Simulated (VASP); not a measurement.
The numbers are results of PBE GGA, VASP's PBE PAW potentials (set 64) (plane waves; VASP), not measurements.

Input for VASP

File KPOINTS:
```
k-points along high-symmetry lines
15
Line-mode
Reciprocal
  0.000000   0.000000   0.000000 ! GAMMA
 -0.500000  -0.500000   0.000000 ! X

 -0.500000  -0.500000   0.000000 ! X
 -0.375000  -0.375000   0.250000 ! U

 -0.375000   0.000000   0.375000 ! K
  0.000000   0.000000   0.000000 ! GAMMA

  0.000000   0.000000   0.000000 ! GAMMA
 -0.000000  -0.000000   0.500000 ! L

 -0.000000  -0.000000   0.500000 ! L
 -0.500000  -0.250000   0.250000 ! W

 -0.500000  -0.250000   0.250000 ! W
 -0.500000  -0.500000   0.000000 ! X
```

### INCAR
```
# general
SYSTEM   =  HgTe
PREC     =  Accurate
ENCUT    =  520
LREAL    =  .False.
LASPH    =  .True.
ICHARG   =  11

# electronic loop
EDIFF    =  1E-6
NELM     =  100
ALGO     =  Normal
LMAXMIX  =  6

# smearing
ISMEAR   =  0
SIGMA    =  0.05

# functional
GGA      =  PE

# output
LWAVE    =  .False.
LCHARG   =  .False.
```

File POSCAR:
```
HgTe
1
    0.0000000000     3.3273268965     3.3273268965
    3.3273268965     0.0000000000     3.3273268965
    3.3273268965     3.3273268965     0.0000000000
Hg Te
1 1
Direct
  0.0000000000   0.0000000000   0.0000000000
  0.2500000000   0.2500000000   0.2500000000
```

POTCAR, in this order: Hg Te (PBE.64 set). Program: vasp_std. Read from the step before: CHGCAR.

The run wrote:

### OSZICAR
```
       N       E                     dE             d eps       ncg     rms          rms(c)
DAV:   1     0.107136563498E+03    0.10714E+03   -0.80748E+03  2348   0.118E+03
DAV:   2     0.165864007234E+01   -0.10548E+03   -0.10017E+03  2605   0.267E+02
DAV:   3    -0.275331832952E+01   -0.44120E+01   -0.43689E+01  2770   0.551E+01
DAV:   4    -0.279978983903E+01   -0.46472E-01   -0.45902E-01  3299   0.523E+00
DAV:   5    -0.280001750178E+01   -0.22766E-03   -0.22764E-03  2815   0.316E-01
DAV:   6    -0.280002377789E+01   -0.62761E-05   -0.62758E-05  3297   0.370E-02
DAV:   7    -0.280002384306E+01   -0.65167E-07   -0.65151E-07  2218   0.279E-03
   1 F= -.28000238E+01 E0= -.27983803E+01  d E =-.328716E-02
```

File OUTCAR:
```
 val. band max:        2.2227937453   @ k =   0.0000   0.0000   0.0000

 cond. band min:       2.3158142521   @ k =   0.0000   0.0000   0.0357



 k-point     1 :       0.0000    0.0000    0.0000
  band No.  band energies     occupation
      1      -9.1790      2.00000
      2      -4.6650      2.00000
      3      -4.6650      2.00000
      4      -4.6650      2.00000
      5      -4.2355      2.00000
      6      -4.2355      2.00000
      7       1.2927      2.00000
      8       2.2228      1.48722
      9       2.2228      1.48722
     10       2.2228      1.48722
     11       6.5950      0.00000
     12       6.5950      0.00000
     13       6.5950      0.00000

 k-point     2 :      -0.0357   -0.0357    0.0000
  band No.  band energies     occupation
      1      -9.1718      2.00000
      2      -4.6637      2.00000
      3      -4.6621      2.00000
      4      -4.6621      2.00000
      5      -4.2365      2.00000
      6      -4.2348      2.00000
      7       1.1390      2.00000
      8       2.1879      1.89958
      9       2.1879      1.89958
     10       2.3753      0.00025
     11       6.5151      0.00000
     12       6.6422      0.00000
     13       6.6422      0.00000

 k-point     3 :      -0.0714   -0.0714    0.0000
  band No.  band energies     occupation
      1      -9.1504      2.00000
      2      -4.6598      2.00000
      3      -4.6535      2.00000
      4      -4.6535      2.00000
      5      -4.2395      2.00000
      6      -4.2330      2.00000
      7       0.8204      2.00000
      8       2.0882      1.99999
      9       2.0882      1.99999
     10       2.6883      0.00000
     11       6.3198      0.00000
     12       6.7789      0.00000
     13       6.7789      0.00000

 k-point     4 :      -0.1071   -0.1071    0.0000
  band No.  band energies     occupation
      1      -9.1157      2.00000
      2      -4.6526      2.00000
      3      -4.6394      2.00000
      4      -4.6394      2.00000
...
```

The density is held fixed in this step, so its total energy and stress have no physical meaning. Unless said otherwise, spin-orbit coupling is left out, though it shifts the bands of the heavy elements here. The two band edges printed at the top of the OUTCAR don't enclose a real gap: the threefold level at Γ is only partly filled, so HgTe is gapless in this run.

The compound is HgTe in the zinc blende structure. It was relaxed first, which changed the volume by +9 %.
